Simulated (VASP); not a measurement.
# MgI₂, STM pictures by Tersoff and Hamann: which settings are enough?

MgI₂, sheet, 3 atoms in the cell. PBE, Tersoff-Hamann STM maps; PAW potentials I, Mg (PBE set). VASP 6.6.1.

Wanted: mean density at the tip within 15 %; corrugation within 0.06 Å.

POSCAR:
```
MgI2
1.0
    4.1400000000      0.0000000000      0.0000000000
    6.2100000000      3.5853451717      0.0000000000
    0.0000000000      0.0000000000     19.4400000000
I Mg
2 1
Direct
    0.0000000000      0.0000000000      0.4115226337
    0.0000000002      0.3333333332      0.5884773663
    0.0000000001      0.6666666666      0.5000000000
```

The series start from k mesh: 16 × 16 × 1; Cutoff ENCUT (eV): 500; SCF threshold EDIFF (eV): 1e-7; PREC: Accurate. Each series keeps the choices made before it, and each single choice may use up half of a tolerance. Times cover all steps of a run.

## k mesh

| k mesh | Mean density at the tip, largest deviation | Corrugation, largest deviation (Å) | Time (s) |
|---|---|---|---|
| 11 × 11 × 1 | 20 % | 0.219 | 71 |
| 16 × 16 × 1 | 28 % | 0.093 | 114 |
| 22 × 22 × 1 | 5.6 % | 0.076 | 168 |
| 31 × 31 × 1 (reference) | 0 % | 0.000 | 265 |

Chosen: 31 × 31 × 1; the next looser run is off by more than half of the tolerance, so convergence isn't shown beyond this value.

## Cutoff ENCUT (eV)

| Cutoff ENCUT (eV) | Mean density at the tip, largest deviation | Corrugation, largest deviation (Å) | Time (s) |
|---|---|---|---|
| 300 | 2.5 % | 0.008 | 112 |
| 400 | 1.4 % | 0.008 | 184 |
| 500 | 0.81 % | 0.006 | 265 |
| 700 (reference) | 0 % | 0.000 | 475 |

Chosen: 300, the loosest value from which every tighter one stays within half of the tolerance.

## SCF threshold EDIFF (eV)

| SCF threshold EDIFF (eV) | Mean density at the tip, largest deviation | Corrugation, largest deviation (Å) | Time (s) |
|---|---|---|---|
| 0.0001 | 1 % | 0.011 | 60 |
| 1e-5 | 0.15 % | 0.011 | 75 |
| 1e-7 (reference) | 0 % | 0.000 | 112 |

Chosen: 0.0001.

## PREC

| PREC | Mean density at the tip, largest deviation | Corrugation, largest deviation (Å) | Time (s) |
|---|---|---|---|
| Accurate | 0 % | 0.000 | 60 |
| Normal | 0.59 % | 0.033 | 31 |

Chosen: Accurate; no other choice that stays within half of the tolerance saves 30 % of the time.

## All choices together

| Input | Mean density at the tip, largest deviation | Corrugation, largest deviation (Å) | Time (s) |
|---|---|---|---|
| program defaults, k points 0.5 per Å apart (naive) | 75 % | 2.856 | 6.7 |
| chosen settings | 2.6 % | 0.007 | 60 |
| reference settings throughout | 0 % | 0.000 | 475 |

The chosen settings stay within the tolerance of the reference run, but the reference itself isn't shown to be converged in: k mesh.

Values of the reference run: Corrugation: 0.615, 0.875, 0.911, 0.441 Å.

## The input

INCAR.step1:
```
PREC = Accurate
ENCUT = 300
EDIFF = 1E-4
ISMEAR = 0
SIGMA = 0.02
LASPH = T
LREAL = F
ALGO = Normal
NELM = 120
LWAVE = T
LCHARG = F
NBANDS = 21
KPAR = 4
GGA = PE
```

INCAR.step2, as INCAR.step1 but for:
```
- LWAVE = T
- KPAR = 4
+ ISTART = 1
+ LWAVE = F
+ LPARD = T
+ NBMOD = -2
+ EINT = -3.5896 -3.2886
```

INCAR.step3, as INCAR.step2 but for:
```
- EINT = -3.5896 -3.2886
+ EINT = 0.2663 0.5673
```

INCAR.step4 to INCAR.step5 change the same tag again: EINT = -3.8896 -3.2886, 0.2663 0.8673.

KPOINTS:
```
Automatic mesh
0
Gamma
  31 31 1
  0 0 0
```

Commands (each step's output is kept before the next begins):
```
cat potpaw_PBE.64/I/POTCAR potpaw_PBE.64/Mg/POTCAR > POTCAR
cp INCAR.step1 INCAR
mpirun -np 4 vasp_std > vasp.out
cp INCAR.step2 INCAR
mpirun -np 1 vasp_std > vasp.out
mv PARCHG PARCHG.filled_states
cp INCAR.step3 INCAR
mpirun -np 1 vasp_std > vasp.out
mv PARCHG PARCHG.empty_states
cp INCAR.step4 INCAR
mpirun -np 1 vasp_std > vasp.out
mv PARCHG PARCHG.filled_states_2
cp INCAR.step5 INCAR
mpirun -np 1 vasp_std > vasp.out
mv PARCHG PARCHG.empty_states_2
```

Limits: the tip is a point and the surface isn't relaxed.

The chosen input took VASP 6.6.1 60 s on 4 cores (AMD EPYC 9R45 (Zen 5)), a shared host.

## An input that fails: bias window inside the gap

It ends without the result that was asked for.

Changes against the starting input:
```
(step 2)
- NBMOD = -2
- EINT = -3.5674 -3.2664
+ NBMOD = -3
+ EINT = -0.02 0.02
+ EFERMI = MIDGAP
(step 3)
- NBMOD = -2
- EINT = 0.2826 0.5836
+ NBMOD = -3
+ EINT = -0.02 0.02
+ EFERMI = MIDGAP
(step 4)
- NBMOD = -2
- EINT = -3.8674 -3.2664
+ NBMOD = -3
+ EINT = -0.02 0.02
+ EFERMI = MIDGAP
(step 5)
- NBMOD = -2
- EINT = 0.2826 0.8836
+ NBMOD = -3
+ EINT = -0.02 0.02
+ EFERMI = MIDGAP
```
